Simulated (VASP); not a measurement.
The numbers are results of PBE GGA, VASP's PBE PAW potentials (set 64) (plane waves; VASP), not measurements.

Input for VASP

### POSCAR
```
Bi
30.850640
  0.1364262459   0.0000000000   0.0000000000
 -0.0682131068   0.1181486024   0.0000000000
  0.0000000000   0.0000000000   0.5000000000
Bi
2
Direct
  0.6666670000   0.3333330000   0.5462010000
  0.3333330000   0.6666670000   0.4537990000
```

INCAR:
```
SYSTEM = Bi
PREC = Accurate
ENCUT = 300
EDIFF = 1E-6
NELM = 100
ALGO = Normal
LREAL = .FALSE.
LASPH = .TRUE.
ISMEAR = -1
SIGMA = 0.1
GGA = PE
LMAXMIX = 4
LWAVE = .FALSE.
LCHARG = .FALSE.
ISIF = 2
```

**KPOINTS**
```
Automatic mesh
0
Gamma
2 2 1
0 0 0
```

POTCAR, in this order: Bi_d (PBE.64 set). Program: vasp_std.

What VASP printed:

File OSZICAR:
```
       N       E                     dE             d eps       ncg     rms          rms(c)
DAV:   1     0.190855670925E+03    0.19086E+03   -0.12657E+04   108   0.888E+02
DAV:   2     0.684338768699E+01   -0.18401E+03   -0.18252E+03    82   0.306E+02
DAV:   3    -0.563622437924E+01   -0.12480E+02   -0.12426E+02    88   0.102E+02
DAV:   4    -0.604702274425E+01   -0.41080E+00   -0.41052E+00    95   0.184E+01
DAV:   5    -0.605642656761E+01   -0.94038E-02   -0.94038E-02   109   0.239E+00    0.209E+00
DAV:   6    -0.599748157222E+01    0.58945E-01   -0.42459E-02    98   0.143E+00    0.127E+00
DAV:   7    -0.597019158150E+01    0.27290E-01   -0.85058E-02    87   0.189E+00    0.163E-01
DAV:   8    -0.597121612879E+01   -0.10245E-02   -0.70015E-03    82   0.994E-01    0.593E-02
DAV:   9    -0.597094017901E+01    0.27595E-03   -0.11632E-03    87   0.254E-01    0.262E-02
DAV:  10    -0.597083829950E+01    0.10188E-03   -0.90070E-05   109   0.900E-02    0.128E-02
DAV:  11    -0.597080936088E+01    0.28939E-04   -0.13322E-04    76   0.534E-02    0.108E-02
DAV:  12    -0.597081177042E+01   -0.24095E-05   -0.73364E-06    60   0.274E-02    0.426E-03
DAV:  13    -0.597091753459E+01   -0.10576E-03   -0.17402E-05    63   0.264E-02    0.271E-03
DAV:  14    -0.597094583397E+01   -0.28299E-04   -0.21218E-06    60   0.159E-02    0.177E-03
DAV:  15    -0.597097396457E+01   -0.28131E-04   -0.16311E-06    60   0.480E-03    0.712E-04
DAV:  16    -0.597097999333E+01   -0.60288E-05   -0.34570E-07    55   0.200E-03    0.449E-04
DAV:  17    -0.597098167244E+01   -0.16791E-05   -0.17048E-07    52   0.150E-03    0.105E-04
DAV:  18    -0.597098177063E+01   -0.98192E-07   -0.15642E-08    50   0.119E-03
   1 F= -.59709818E+01 E0= -.59519743E+01  d E =-.380148E-01
```

File OUTCAR:
```
------------------------ aborting loop because EDIFF is reached ----------------------------------------
  FORCE on cell =-STRESS in cart. coord.  units (eV):
  Direction    XX          YY          ZZ          XY          YZ          ZX
  --------------------------------------------------------------------------------------
  Total        6.6574861      6.6574870      4.3973032      0.0000009      0.0000000      0.0000000
  in kB       45.0745911     45.0745970     29.7719950      0.0000062      0.0000000      0.0000000
  external PRESSURE =      39.9737277 kB  Pullay stress =       0.0000000 kB
  volume of cell :      236.64
      direct lattice vectors                 reciprocal lattice vectors
     4.208837000  0.000000000  0.000000000     0.237595326  0.137175684  0.000000000
    -2.104418000  3.644960000  0.000000000     0.000000000  0.274351433  0.000000000
     0.000000000  0.000000000 15.425320000     0.000000000  0.000000000  0.064828477
 POSITION                                       TOTAL-FORCE (eV/Angst)
 -----------------------------------------------------------------------------------
      2.10442      1.21499      8.42533         0.000000      0.000000      3.236810
     -0.00000      2.42997      6.99999        -0.000000      0.000000     -3.236810
 -----------------------------------------------------------------------------------
    total drift:                                0.000000      0.000000      0.000000
  FREE ENERGIE OF THE ION-ELECTRON SYSTEM (eV)
  ---------------------------------------------------
  free  energy   TOTEN  =        -5.9709817706 eV

  energy  without entropy=       -5.9329669221  energy(sigma->0) =       -5.95197435
```
(Selected blocks of OUTCAR.)

At this cut-off the stress carries a Pulay error, which pulls relaxed volumes low. The cell holds a wide vacuum, so values per volume refer to the whole cell.

The cell is a hypothetical buckled Bi sheet with vacuum, not relaxed, hence the large forces. The 2×2×1 k-mesh is too coarse for converged energies, forces or stress, and spin–orbit coupling, which is strong in Bi, is left out.
